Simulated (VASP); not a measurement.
All values below come from rev-vdW-DF2, VASP's PBE PAW potentials (set 64) (plane waves; VASP).

VASP input:

POSCAR:
```
Sn
1
    0.0000000000     3.3027917491     3.3027917491
    3.3027917491     0.0000000000     3.3027917491
    3.3027917491     3.3027917491    -0.0000000000
Sn
2
Direct
  0.0000000000   0.0000000000   0.0000000000
  0.2500000000   0.2500000000   0.2500000000
```

**INCAR**
```
! general
SYSTEM   = Sn
PREC     = Accurate
ENCUT    = 520
LREAL    = .False.
LASPH    = .True.

! electronic loop
EDIFF    = 1E-6
NELM     = 100
ALGO     = Normal
LMAXMIX  = 4

! smearing
ISMEAR   = 1
SIGMA    = 0.1

! functional
GGA      = MK
LUSE_VDW = .True.
AGGAC    = 0.0
PARAM1   = 0.1234568
PARAM2   = 0.7114
ZAB_VDW  = -1.8867

! ions
IBRION   = 2
NSW      = 60
ISIF     = 3
EDIFFG   = -0.01

! output
LWAVE    = .False.
LCHARG   = .False.
```

### KPOINTS
```
Automatic mesh
0
Gamma
9 9 9
0 0 0
```

POTCAR, in this order: Sn_d (PBE.64 set). Program: vasp_std.

Output

**OUTCAR**
```
 ion  position               nearest neighbor table
   1  0.000  0.000  0.000-   2 2.86   2 2.86   2 2.86   2 2.86
   2  0.250  0.250  0.250-   1 2.86   1 2.86   1 2.86   1 2.86
  LATTYP: Found a face centered cubic cell.
 ALAT       =     6.6055834982
 Subroutine PRICEL returns:
 Original cell was already a primitive cell.
 Subroutine GETGRP returns: Found 48 space group operations
The static configuration has the point symmetry T_d .
 The point group associated with its full space group is O_h .
The dynamic configuration has the point symmetry T_d .
 Subroutine INISYM returns: Found 48 space group operations
 Subroutine IBZKPT returns following result:
 Found     35 irreducible k-points:

 Following reciprocal coordinates:
            Coordinates               Weight
  0.000000  0.000000  0.000000      1.000000
  0.111111  0.000000  0.000000      8.000000
  0.222222  0.000000  0.000000      8.000000
  0.333333  0.000000  0.000000      8.000000
  0.444444  0.000000  0.000000      8.000000
  0.111111  0.111111  0.000000      6.000000
  0.222222  0.111111  0.000000     24.000000
  0.333333  0.111111  0.000000     24.000000
...
```

**OSZICAR**
```
       N       E                     dE             d eps       ncg     rms          rms(c)
DAV:   1     0.210209437007E+03    0.21021E+03   -0.15102E+04  1260   0.219E+03
DAV:   2     0.177860148138E+02   -0.19242E+03   -0.19012E+03  1260   0.436E+02
DAV:   3    -0.139519827152E+01   -0.19181E+02   -0.19071E+02  1428   0.146E+02
DAV:   4    -0.200700173350E+01   -0.61180E+00   -0.61114E+00  1408   0.283E+01
DAV:   5    -0.203192386712E+01   -0.24922E-01   -0.24921E-01  1696   0.533E+00    0.285E+00
DAV:   6    -0.198393797114E+01    0.47986E-01   -0.33675E-02  1384   0.242E+00    0.164E+00
DAV:   7    -0.195835361528E+01    0.25584E-01   -0.56254E-02  1302   0.246E+00    0.162E-01
DAV:   8    -0.195925032516E+01   -0.89671E-03   -0.44483E-03  1404   0.864E-01    0.604E-02
DAV:   9    -0.195944781873E+01   -0.19749E-03   -0.25583E-04  1584   0.126E-01    0.175E-02
DAV:  10    -0.195944635121E+01    0.14675E-05   -0.24776E-05  1514   0.606E-02    0.427E-03
DAV:  11    -0.195944784815E+01   -0.14969E-05   -0.27908E-06   998   0.121E-02    0.164E-03
DAV:  12    -0.195944804669E+01   -0.19854E-06   -0.12259E-07   680   0.385E-03
   1 F= -.19594480E+01 E0= -.19592762E+01  d E =-.195945E+01
```

### OUTCAR
```
------------------------ aborting loop because EDIFF is reached ----------------------------------------
  FORCE on cell =-STRESS in cart. coord.  units (eV):
  Direction    XX          YY          ZZ          XY          YZ          ZX
  --------------------------------------------------------------------------------------
  Total        0.0021056      0.0021056      0.0021056      0.0000000      0.0000000      0.0000000
  in kB        0.0468185      0.0468185      0.0468185      0.0000000      0.0000000      0.0000000
  external PRESSURE =       0.0468185 kB  Pullay stress =       0.0000000 kB
  volume of cell :       72.06
      direct lattice vectors                 reciprocal lattice vectors
     0.000000000  3.302791749  3.302791749    -0.151387080  0.151387080  0.151387080
     3.302791749  0.000000000  3.302791749     0.151387080 -0.151387080  0.151387080
     3.302791749  3.302791749  0.000000000     0.151387080  0.151387080 -0.151387080
 POSITION                                       TOTAL-FORCE (eV/Angst)
 -----------------------------------------------------------------------------------
      0.00000      0.00000      0.00000        -0.000000     -0.000000     -0.000000
      1.65140      1.65140      1.65140         0.000000      0.000000      0.000000
 -----------------------------------------------------------------------------------
    total drift:                                0.000000      0.000000      0.000000
  FREE ENERGIE OF THE ION-ELECTRON SYSTEM (eV)
  ---------------------------------------------------
  free  energy   TOTEN  =        -1.9594480467 eV

  energy  without entropy=       -1.9589326528  energy(sigma->0) =       -1.95927625

 reached required accuracy - stopping structural energy minimisation
```
(Selected blocks of OUTCAR.)

The compound is Sn in the diamond structure, grey tin, stable below 13 °C. It was relaxed first, which changed the volume by +5 %. The start is the result of an earlier pass.
